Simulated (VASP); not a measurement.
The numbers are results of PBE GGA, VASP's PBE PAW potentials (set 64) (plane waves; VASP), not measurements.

The input files of a VASP run:

File KPOINTS:
```
Automatic mesh
0
Gamma
9 9 5
0 0 0
```

INCAR:
```
! general
SYSTEM =TiS2
PREC   =Accurate
ENCUT  =400
LREAL  =.FALSE.   ! projection in real space or not
LASPH  =.TRUE.   ! aspherical one-centre terms

! electronic loop
EDIFF  =1E-6   ! SCF stop (eV)
NELM   =100   ! most electronic steps
ALGO   =Normal   ! blocked Davidson
IMIX   =1
AMIX   =0.2
BMIX   =1.0
LMAXMIX=4   ! l cut-off of mixed one-centre charges

! smearing
ISMEAR =1   ! Methfessel-Paxton
SIGMA  =0.1

! functional
GGA    =PE

! ions
ISIF   =2   ! forces and stress, cell fixed

! output
LWAVE  =.FALSE.
LCHARG =.FALSE.
```

**POSCAR**
```
TiS2
1
    1.7050000000    -2.9531470000     0.0000000000
    1.7050000000     2.9531470000     0.0000000000
    0.0000000000     0.0000000000     5.7000000000
Ti S
1 2
Direct
  0.0000000000   0.0000000000   0.0000000000
  0.3333330000   0.6666670000   0.2500000000
  0.6666670000   0.3333330000   0.7500000000
```

POTCAR, in this order: Ti_sv S (PBE.64 set). Program: vasp_std.

Output

### OSZICAR
```
       N       E                     dE             d eps       ncg     rms          rms(c)
DAV:   1     0.182188152609E+03    0.18219E+03   -0.10344E+04  1600   0.126E+03
DAV:   2    -0.535690472958E+01   -0.18755E+03   -0.18596E+03  1816   0.344E+02
DAV:   3    -0.233000449683E+02   -0.17943E+02   -0.17118E+02  2488   0.993E+01
DAV:   4    -0.237398146702E+02   -0.43977E+00   -0.43965E+00  2112   0.158E+01
DAV:   5    -0.237591284593E+02   -0.19314E-01   -0.19313E-01  2560   0.281E+00    0.147E+01
DAV:   6    -0.204830897190E+02    0.32760E+01   -0.77078E+00  2224   0.262E+01    0.975E+00
DAV:   7    -0.200332767511E+02    0.44981E+00   -0.21850E+00  2400   0.109E+01    0.704E+00
DAV:   8    -0.199640368949E+02    0.69240E-01   -0.11015E-01  1760   0.237E+00    0.544E+00
DAV:   9    -0.199351138329E+02    0.28923E-01   -0.54016E-02  1968   0.137E+00    0.422E+00
DAV:  10    -0.199246034410E+02    0.10510E-01   -0.17585E-02  2096   0.812E-01    0.337E+00
DAV:  11    -0.199208343175E+02    0.37691E-02   -0.66900E-03  1960   0.529E-01    0.267E+00
DAV:  12    -0.199197312223E+02    0.11031E-02   -0.32298E-03  2008   0.375E-01    0.210E+00
DAV:  13    -0.199196437364E+02    0.87486E-04   -0.14116E-03  2040   0.263E-01    0.166E+00
DAV:  14    -0.199198910155E+02   -0.24728E-03   -0.70817E-04  1952   0.197E-01    0.131E+00
DAV:  15    -0.199202148526E+02   -0.32384E-03   -0.38552E-04  2120   0.152E-01    0.104E+00
DAV:  16    -0.199205177116E+02   -0.30286E-03   -0.21070E-04  2024   0.120E-01    0.820E-01
DAV:  17    -0.199207705644E+02   -0.25285E-03   -0.13061E-04  2048   0.961E-02    0.648E-01
DAV:  18    -0.199209705970E+02   -0.20003E-03   -0.79536E-05  2032   0.779E-02    0.512E-01
DAV:  19    -0.199211239869E+02   -0.15339E-03   -0.52162E-05  2008   0.635E-02    0.404E-01
DAV:  20    -0.199212393689E+02   -0.11538E-03   -0.33506E-05  1992   0.520E-02    0.318E-01
DAV:  21    -0.199213251398E+02   -0.85771E-04   -0.23184E-05  2016   0.428E-02    0.251E-01
DAV:  22    -0.199213883318E+02   -0.63192E-04   -0.15075E-05  2016   0.353E-02    0.198E-01
DAV:  23    -0.199214346072E+02   -0.46275E-04   -0.10583E-05  1904   0.291E-02    0.156E-01
DAV:  24    -0.199214683686E+02   -0.33761E-04   -0.71186E-06  1784   0.239E-02    0.123E-01
DAV:  25    -0.199214929251E+02   -0.24556E-04   -0.49470E-06  1808   0.196E-02    0.975E-02
DAV:  26    -0.199215107395E+02   -0.17814E-04   -0.32592E-06  1504   0.161E-02    0.770E-02
DAV:  27    -0.199215236526E+02   -0.12913E-04   -0.24296E-06  1424   0.136E-02    0.610E-02
DAV:  28    -0.199215330042E+02   -0.93517E-05   -0.15264E-06  1000   0.112E-02    0.484E-02
DAV:  29    -0.199215397733E+02   -0.67690E-05   -0.12465E-06   936   0.102E-02    0.382E-02
DAV:  30    -0.199215446838E+02   -0.49105E-05   -0.92062E-07   896   0.893E-03    0.304E-02
DAV:  31    -0.199215482495E+02   -0.35658E-05   -0.77402E-07   896   0.865E-03    0.241E-02
DAV:  32    -0.199215508444E+02   -0.25949E-05   -0.61696E-07   864   0.757E-03    0.192E-02
DAV:  33    -0.199215527439E+02   -0.18995E-05   -0.49848E-07   896   0.687E-03    0.154E-02
DAV:  34    -0.199215541344E+02   -0.13905E-05   -0.36369E-07   880   0.583E-03    0.123E-02
DAV:  35    -0.199215551575E+02   -0.10231E-05   -0.28357E-07   888   0.508E-03    0.992E-03
DAV:  36    -0.199215559107E+02   -0.75320E-06   -0.19819E-07   880   0.423E-03
   1 F= -.19921556E+02 E0= -.19921550E+02  d E =-.170108E-04
```

**OUTCAR**
```
------------------------ aborting loop because EDIFF is reached ----------------------------------------
  FORCE on cell =-STRESS in cart. coord.  units (eV):
  Direction    XX          YY          ZZ          XY          YZ          ZX
  --------------------------------------------------------------------------------------
  Total       -0.0377971     -0.0377971      0.3253656      0.0000000     -0.0000000      0.0000000
  in kB       -1.0550049     -1.0550052      9.0817146      0.0000000     -0.0000000      0.0000000
  external PRESSURE =       2.3239015 kB  Pullay stress =       0.0000000 kB
  volume of cell :       57.40
      direct lattice vectors                 reciprocal lattice vectors
     1.705000000 -2.953147000  0.000000000     0.293255132 -0.169310908  0.000000000
     1.705000000  2.953147000  0.000000000     0.293255132  0.169310908  0.000000000
     0.000000000  0.000000000  5.700000000     0.000000000  0.000000000  0.175438596
  FREE ENERGIE OF THE ION-ELECTRON SYSTEM (eV)
  ---------------------------------------------------
  free  energy   TOTEN  =       -19.9215559107 eV

  energy  without entropy=      -19.9215388999  energy(sigma->0) =      -19.92155024
```
(Selected blocks of OUTCAR.)

The compound is TiS2 in the 1T layered structure. The cell was not relaxed at this level. The run is one of a series of settings (AMIX = 0.2, BMIX = 1.0, IMIX = 1 against the base run), some of them coarse on purpose.
